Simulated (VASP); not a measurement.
Calculation: PBEsol GGA, VASP's PBE PAW potentials (set 64) (plane waves; VASP).

Input for VASP

INCAR:
```
ALGO = Normal
EDIFF = 1E-6
EDIFFG = -0.01
ENCUT = 520
GGA = PS
IBRION = 2
ISIF = 3
ISMEAR = 1
LASPH = .TRUE.
LCHARG = .FALSE.
LMAXMIX = 4
LREAL = .FALSE.
LWAVE = .FALSE.
NELM = 100
NSW = 60
PREC = Accurate
SIGMA = 0.1
SYSTEM = NbC
```

### POSCAR
```
NbC
1.0
  0.0000000000   2.5920000000   2.5920000000
  2.5920000000   0.0000000000   2.5920000000
  2.5920000000   2.5920000000   0.0000000000
Nb C
1 1
Direct
  0.0000000000   0.0000000000   0.0000000000
  0.5000000000   0.5000000000   0.5000000000
```

KPOINTS:
```
Automatic mesh
0
Gamma
11 11 11
0 0 0
```

POTCAR, in this order: Nb_sv C (PBE.64 set). Program: vasp_std.

Energy and stress use the plane-wave basis of the starting cell.

**Question.** Estimate the energy per atom (σ→0), volume per atom, band gap (on the k-mesh).

**Answer.** 
```
Item                                                         Value
------------------------  ----------------------------------------
energy per atom (σ→0)                              -10.935 eV/atom
band gap (on the k-mesh)  none (metal, semimetal or under 0.01 eV)
volume per atom                                     10.99 Å^3/atom
```

### OSZICAR
```
...
       N       E                     dE             d eps       ncg     rms          rms(c)
DAV:   1    -0.218698035595E+02   -0.12644E-03   -0.39678E-03  1424   0.103E+00    0.879E-02
DAV:   2    -0.218697090392E+02    0.94520E-04   -0.34490E-04  1688   0.292E-01    0.309E-02
DAV:   3    -0.218696900045E+02    0.19035E-04   -0.79617E-05  2480   0.992E-02    0.114E-02
DAV:   4    -0.218696924783E+02   -0.24738E-05   -0.48276E-06  1792   0.182E-02    0.687E-03
DAV:   5    -0.218696949795E+02   -0.25012E-05   -0.52975E-06  1836   0.205E-02    0.607E-03
DAV:   6    -0.218696958365E+02   -0.85696E-06   -0.36827E-07   812   0.713E-03
  15 F= -.21869696E+02 E0= -.21870163E+02  d E =-.616987E-03
```

The structure was generated: NbC was put into the rock salt type (Fm-3m), which need not be its known phase. This run relaxes it. Symmetry was kept, so distortions that lower it aren't found. The electron count is odd and the run is not spin-polarised, which forces a metal. During the run VASP warned that the highest band was occupied at some k-points, which calls for a check with more bands.
